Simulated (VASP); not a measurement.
# Ti3Ga (Pm-3m) in VASP: a series of runs

Ti3Ga is run at these levels: PBEsol; tasks: single point.

Everything below comes from runs of VASP 6.6.1. Logs are shortened: lines on timing, memory, paths and dates and some standing lists are left out, and cuts for length are marked.

## Step 1: The cell of the first run

Symmetry: Pm-3m, No. 221, cubic system. The conventional cell has a = 4.774 Å, b = 4.774 Å, c = 4.774 Å, α = 90.00°, β = 90.00°, γ = 90.00°. Within 3.2 Å of Ga (site symmetry m-3m) lie 6 Ti at 2.39 Å. Within 3.2 Å of Ti (site symmetry 4/mmm) lie 2 Ga at 2.39 Å.

## Step 2: Single point, PBEsol

INCAR

```
SYSTEM = Ti3Ga
  PREC = Accurate
  ENCUT = 500
  EDIFF = 1E-6
  ISMEAR = -1
  SIGMA = 0.05
  LREAL = .False.
  LASPH = .True.
  NELM = 120
  ALGO = Normal
  ISIF = 2
  LWAVE = .False.
  LCHARG = .False.
  GGA = PS
  NBANDS = 32
  GGA_COMPAT = .False.
```

KPOINTS

```
regular mesh
0
Gamma
  5 5 5
  0 0 0
```

POSCAR

```
Ti3Ga
1.0
    4.7743342358      0.0000000000      0.0000000000
    0.0000000000      4.7743342358      0.0000000000
    0.0000000000      0.0000000000      4.7743342358
Ga Ti
1 3
Direct
    0.0000000000      0.0000000000      0.0000000000
    0.5000000000      0.0000000000      0.0000000000
    0.0000000000      0.0000000000      0.5000000000
    0.0000000000      0.5000000000      0.0000000000
```

Potentials or basis: VASP PAW PBE potentials, release 64 (Ga_d, Ti_sv).

Started as:

```bash
cat potpaw_PBE.64/Ga_d/POTCAR potpaw_PBE.64/Ti_sv/POTCAR > POTCAR
mpirun -np 1 vasp_std > vasp.out
```

OUTCAR:

```text
SYSTEM = Ti3Ga
   PREC = Accurate
   ENCUT = 500
   EDIFF = 1E-6
   ISMEAR = -1
   LREAL = .False.
   LASPH = .True.
   NELM = 120
   ISIF = 2
   GGA = PS

 ion  position               nearest neighbor table
   1  0.000  0.000  0.000-   2 2.39   3 2.39   4 2.39   3 2.39   4 2.39   2 2.39
   2  0.500  0.000  0.000-   1 2.39   1 2.39
   3  0.000  0.000  0.500-   1 2.39   1 2.39
   4  0.000  0.500  0.000-   1 2.39   1 2.39

  LATTYP: Found a simple cubic cell.
 ALAT       =     4.7743342358

  Lattice vectors:

 A1 = (   4.7743342358,   0.0000000000,   0.0000000000)
 A2 = (   0.0000000000,   4.7743342358,   0.0000000000)
 A3 = (   0.0000000000,   0.0000000000,   4.7743342358)

Analysis of symmetry for initial positions (statically):
=====================================================================
 Subroutine PRICEL returns:
 Original cell was already a primitive cell.

 Routine SETGRP: Setting up the symmetry group for a
 simple cubic supercell.

 Subroutine GETGRP returns: Found 48 space group operations
 (whereof 48 operations were pure point group operations)
 out of a pool of 48 trial point group operations.

The static configuration has the point symmetry O_h .

Analysis of symmetry for dynamics (positions and initial velocities):
=====================================================================
 Subroutine PRICEL returns:
 Original cell was already a primitive cell.

 Routine SETGRP: Setting up the symmetry group for a
 simple cubic supercell.

 Subroutine GETGRP returns: Found 48 space group operations
 (whereof 48 operations were pure point group operations)
 out of a pool of 48 trial point group operations.

The dynamic configuration has the point symmetry O_h .

 Subroutine INISYM returns: Found 48 space group operations
 (whereof 48 operations are pure point group operations),
 and found     1 'primitive' translations

----------------------------------------------------------------------------------------

                                     Primitive cell

  volume of cell :     108.8275

  direct lattice vectors                    reciprocal lattice vectors
     4.774334236  0.000000000  0.000000000     0.209453287  0.000000000  0.000000000
     0.000000000  4.774334236  0.000000000     0.000000000  0.209453287  0.000000000
     0.000000000  0.000000000  4.774334236     0.000000000  0.000000000  0.209453287

  length of vectors
     4.774334236  4.774334236  4.774334236     0.209453287  0.209453287  0.209453287

  position of ions in fractional coordinates (direct lattice)
     0.000000000  0.000000000  0.000000000
     0.500000000  0.000000000  0.000000000
     0.000000000  0.000000000  0.500000000
     0.000000000  0.500000000  0.000000000

  ion indices of the primitive-cell ions
   primitive index   ion index
                 1           1
                 2           2
                 3           3
                 4           4

----------------------------------------------------------------------------------------

 KPOINTS: regular mesh

Automatic generation of k-mesh.
 Grid dimensions read from file:
 generate k-points for:    5    5    5

 Generating k-lattice:

  Cartesian coordinates                     Fractional coordinates (reciprocal lattice)
     0.041890657  0.000000000  0.000000000     0.200000000  0.000000000  0.000000000
     0.000000000  0.041890657  0.000000000     0.000000000  0.200000000  0.000000000
     0.000000000  0.000000000  0.041890657     0.000000000  0.000000000  0.200000000

  Length of vectors
     0.041890657  0.041890657  0.041890657

  Shift w.r.t. Gamma in fractional coordinates (k-lattice)
     0.000000000  0.000000000  0.000000000

 Subroutine IBZKPT returns following result:
 ===========================================

 Found     10 irreducible k-points:

 Following reciprocal coordinates:
            Coordinates               Weight
  0.000000  0.000000  0.000000      1.000000
  0.200000  0.000000  0.000000      6.000000
  0.400000  0.000000  0.000000      6.000000
  0.200000  0.200000  0.000000     12.000000
  0.400000  0.200000  0.000000     24.000000
  0.400000  0.400000  0.000000     12.000000
  0.200000  0.200000  0.200000      8.000000
  0.400000  0.200000  0.200000     24.000000
  0.400000  0.400000  0.200000     24.000000
  0.400000  0.400000  0.400000      8.000000
   k-points           NKPTS =     10   k-points in BZ     NKDIM =     10   number of bands    NBANDS=     32
   number of dos      NEDOS =    301   number of ions     NIONS =      4
   total plane-waves  NPLWV =  46656
   dimension x,y,z NGX =    36 NGY =   36 NGZ =   36
   dimension x,y,z NGXF=    72 NGYF=   72 NGZF=   72
   ions per type =               1   3
   NGX,Y,Z   is equivalent  to a cutoff of  12.54, 12.54, 12.54 a.u.
   NGXF,Y,Z  is equivalent  to a cutoff of  25.07, 25.07, 25.07 a.u.
 SYSTEM =  Ti3Ga
   PREC   = accura    normal or accurate (medium, high low for compatibility)
   ISTART =      0    job   : 0-new  1-cont  2-samecut
   ICHARG =      2    charge: 1-file 2-atom 10-const
   ISPIN  =      1    spin polarized calculation?
   LNONCOLLINEAR =      F non collinear calculations
   LSORBIT =      F    spin-orbit coupling
   LASPH  =      T    aspherical Exc in radial PAW
   ENCUT  =  500.0 eV  36.75 Ry    6.06 a.u.   8.70  8.70  8.70*2*pi/ulx,y,z
   NELM   =    120;   NELMIN=  2; NELMDL= -5     # of ELM steps
   EDIFF  = 0.1E-05   stopping-criterion for ELM
   LREAL  =      F    real-space projection
   EDIFFG = 0.1E-04   stopping-criterion for IOM
   NSW    =      0    number of steps for IOM
   IBRION =     -1    ionic relax: 0-MD 1-quasi-New 2-CG
   NFREE  =      0    steps in history (QN), initial steepest desc. (CG)
   ISIF   =      2    stress and relaxation
   ISYM   =      2    0-nonsym 1-usesym 2-fastsym
   POTIM  = 0.5000    time-step for ionic-motion
   TEBEG  =    0.0;   TEEND  =   0.0 temperature during run
   PSTRESS=    0.0 pullay stress
   NELECT =      49.0000    total number of electrons
   NUPDOWN=      -1.0000    fix difference up-down
   EMIN   =  10.00;   EMAX   =-10.00  energy-range for DOS
   EFERMI =   0.00;   METHOD = LEGACY
   ISMEAR =    -1;   SIGMA  =   0.05  broadening in eV -4-tet -1-fermi 0-gaus
   EFERMI_NEDOS =   21; number of points for ismear=-14 and -15
   IALGO  =     38    algorithm
   IMIX   =      4    mixing-type and parameters
     AMIX     =   0.40;   BMIX     =  1.00
     AMIX_MAG =   1.60;   BMIX_MAG =  1.00
  volume/ion in A,a.u.               =      27.21       183.60
  Fermi-wavevector in a.u.,A,eV,Ry     =   1.254760  2.371153 21.421325  1.574423
  Thomas-Fermi vector in A             =   2.388550
   LORBIT       =      0    0 simple, 1 ext, 2 COOP (PROOUT), +10 PAW based schemes
   GGA     = PS    functional components
   LHFCALC =     F    Hartree Fock is set to
   AEXX    =    0.0000 exact exchange contribution
   IVDW    =     0    specifies the selected vdW correction
   LEPSILON=     F    determine dielectric tensor
   LRPA    =     F    only Hartree local field effects (RPA)
 non-spin polarized calculation
  energy-cutoff  :      500.00
  volume of cell :      108.83
 maximum number of plane-waves:      2782
 NGX is ok and might be reduce to    36
   NGX = 17   NGY = 17   NGZ = 17

 number of electron      48.9999980 magnetization

 Free energy of the ion-electron system (eV)
  ---------------------------------------------------
  ext. energy  EPLUGINS =         0.00000000
  ---------------------------------------------------
  free energy    TOTEN  =       -22.43892690 eV

  energy without entropy =      -22.30981413  energy(sigma->0) =      -22.37437052

 E-fermi :   3.4938     XC(G=0):  -9.1935

 val. band max:        3.4721686666   @ k =   0.4000   0.2000   0.2000
 cond. band min:       3.4960314667   @ k =   0.4000   0.2000   0.0000
 fundamental gap:      0.0238628001
 Fermi energy:         3.4938342306

 k-point     1 :       0.0000    0.0000    0.0000
  band No.  band energies     occupation
      1     -53.6131      2.00000
      2     -53.5931      2.00000
      3     -53.5931      2.00000
      4     -30.0314      2.00000
      5     -30.0314      2.00000
      6     -30.0314      2.00000
[... 24 lines left out ...]
     31       4.9169      0.00000
     32       4.9169      0.00000

 k-point     2 :       0.2000    0.0000    0.0000
  band No.  band energies     occupation
      1     -53.6114      2.00000
      2     -53.5948      2.00000
      3     -53.5931      2.00000
      4     -30.0273      2.00000
      5     -30.0273      2.00000
      6     -30.0265      2.00000
[... 24 lines left out ...]
     31       4.8530      0.00000
     32       4.9240      0.00000

 k-point     3 :       0.4000    0.0000    0.0000
  band No.  band energies     occupation
      1     -53.6075      2.00000
      2     -53.5986      2.00000
      3     -53.5931      2.00000
      4     -30.0186      2.00000
      5     -30.0186      2.00000
      6     -30.0176      2.00000
[... 24 lines left out ...]
     31       4.6870      0.00000
     32       4.8320      0.00000

 k-point     4 :       0.2000    0.2000    0.0000
  band No.  band energies     occupation
      1     -53.6098      2.00000
      2     -53.5954      2.00000
      3     -53.5940      2.00000
      4     -30.0328      2.00000
      5     -30.0236      2.00000
      6     -30.0180      2.00000
[... 24 lines left out ...]
     31       4.7349      0.00000
     32       4.9996      0.00000

 k-point     5 :       0.4000    0.2000    0.0000
  band No.  band energies     occupation
      1     -53.6062      2.00000
      2     -53.5986      2.00000
      3     -53.5943      2.00000
      4     -30.0339      2.00000
      5     -30.0156      2.00000
      6     -30.0137      2.00000
[... 24 lines left out ...]
     31       4.7555      0.00000
     32       4.8167      0.00000

 k-point     6 :       0.4000    0.4000    0.0000
  band No.  band energies     occupation
      1     -53.6029      2.00000
      2     -53.5990      2.00000
      3     -53.5971      2.00000
      4     -30.0470      2.00000
      5     -30.0099      2.00000
      6     -30.0092      2.00000
[... 24 lines left out ...]
     31       4.7163      0.00000
     32       4.8231      0.00000

 k-point     7 :       0.2000    0.2000    0.2000
  band No.  band energies     occupation
      1     -53.6084      2.00000
      2     -53.5954      2.00000
      3     -53.5954      2.00000
      4     -30.0361      2.00000
      5     -30.0238      2.00000
      6     -30.0238      2.00000
[... 24 lines left out ...]
     31       4.7369      0.00000
     32       4.7668      0.00000

 k-point     8 :       0.4000    0.2000    0.2000
  band No.  band energies     occupation
      1     -53.6051      2.00000
      2     -53.5986      2.00000
      3     -53.5954      2.00000
      4     -30.0363      2.00000
      5     -30.0297      2.00000
      6     -30.0260      2.00000
[... 24 lines left out ...]
     31       4.7053      0.00000
     32       4.7737      0.00000

 k-point     9 :       0.4000    0.4000    0.2000
  band No.  band energies     occupation
      1     -53.6024      2.00000
      2     -53.5990      2.00000
      3     -53.5976      2.00000
      4     -30.0470      2.00000
      5     -30.0331      2.00000
      6     -30.0316      2.00000
[... 24 lines left out ...]
     31       4.5356      0.00000
     32       4.9047      0.00000

 k-point    10 :       0.4000    0.4000    0.4000
  band No.  band energies     occupation
      1     -53.6009      2.00000
      2     -53.5990      2.00000
      3     -53.5990      2.00000
      4     -30.0477      2.00000
      5     -30.0463      2.00000
      6     -30.0463      2.00000
[... 24 lines left out ...]
     31       4.5097      0.00000
     32       4.9166      0.00000

------------------------ aborting loop because EDIFF is reached ----------------------------------------

  FORCE on cell =-STRESS in cart. coord.  units (eV):
  Direction    XX          YY          ZZ          XY          YZ          ZX
  --------------------------------------------------------------------------------------
  -------------------------------------------------------------------------------------
  Total        0.0999760      0.0999760      0.0999760     -0.0000000      0.0000000     -0.0000000
  in kB        1.4718650      1.4718650      1.4718650     -0.0000000      0.0000000     -0.0000000
  external PRESSURE =       1.4718650 kB  Pullay stress =       0.0000000 kB

 VOLUME and BASIS-vectors are now :
 -----------------------------------------------------------------------------
  energy-cutoff  :      500.00
  volume of cell :      108.83
      direct lattice vectors                 reciprocal lattice vectors
     4.774334236  0.000000000  0.000000000     0.209453287  0.000000000  0.000000000
     0.000000000  4.774334236  0.000000000     0.000000000  0.209453287  0.000000000
     0.000000000  0.000000000  4.774334236     0.000000000  0.000000000  0.209453287

 POSITION                                       TOTAL-FORCE (eV/Angst)
 -----------------------------------------------------------------------------------
      0.00000      0.00000      0.00000         0.000000      0.000000      0.000000
      2.38717      0.00000      0.00000         0.000000      0.000000      0.000000
      0.00000      0.00000      2.38717         0.000000      0.000000      0.000000
      0.00000      2.38717      0.00000         0.000000      0.000000      0.000000
 -----------------------------------------------------------------------------------
    total drift:                                0.000000      0.000000     -0.000000

  FREE ENERGIE OF THE ION-ELECTRON SYSTEM (eV)
  ---------------------------------------------------
  free  energy   TOTEN  =       -22.4389268989 eV

  energy  without entropy=      -22.3098141337  energy(sigma->0) =      -22.37437052
```

Run time: 42 s. Hardware: 1 thread of Intel Xeon 8481C, shared host; peak memory 0.21 GiB.

What came out:

```
Free energy            : -22.4389 eV
Pressure               : 0.1 GPa
Band gap on the k mesh : zero (an odd number of electrons rules out a gap without spin polarisation)
```

Caveat: the PAW data sets were made with another functional, which shifts forces and pressure a little.

[end of part 1 of 2]

The gap in the log of VASP goes by the Fermi energy; the results here count the filled bands.